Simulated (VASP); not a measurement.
```yaml
crystal:
  lattice:
    - [-2.06807, 2.06807, 2.06807]
    - [2.06807, -2.06807, 2.06807]
    - [2.06807, 2.06807, -2.06807]
  atoms:
    - { symbol: Na, position: [0.00000, 0.00000, 0.00000] }
```

The numbers are results of PBEsol GGA, VASP's PBE PAW potentials (set 64) (plane waves; VASP), not measurements. Run with 400 eV cut-off, 14×14×14 Γ-centred mesh, tetrahedra with Blöchl corrections, potentials Na_pv.

Q: The job: Na (bcc), 1 atom, PBEsol, static run, 400 eV, 14×14×14 Γ-centred mesh. Roughly how much core time does it take on a busy server core?

A: About 4 core-seconds (one run on a shared machine, a rough figure). It had 104 irreducible k-points, 7 bands, up to 682 plane waves and 9 electronic steps.

The compound is Na in the bcc structure. It was relaxed first, which changed the volume by -8 %.
